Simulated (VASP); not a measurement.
These are PBEsol GGA, VASP's PBE PAW potentials (set 64) (plane waves; VASP 6.6.1) values and carry that method's errors.

Gaps are without spin-orbit coupling.

```
Item                                                  Result
---------------------------------------------  -------------
volume per atom                                10.54 Å³/atom
band gap (over mesh and band path)                   3.75 eV
smallest direct gap (over mesh and band path)        3.75 eV
```

Which relaxed crystal gives these values?
A) TlBiS2, R-3m (166)
B) MgCdTe2, R3m (160)
C) CsSnBr3, Pm-3m (221)
D) HfO2, Fm-3m (225)

D, HfO2, Fm-3m (225)
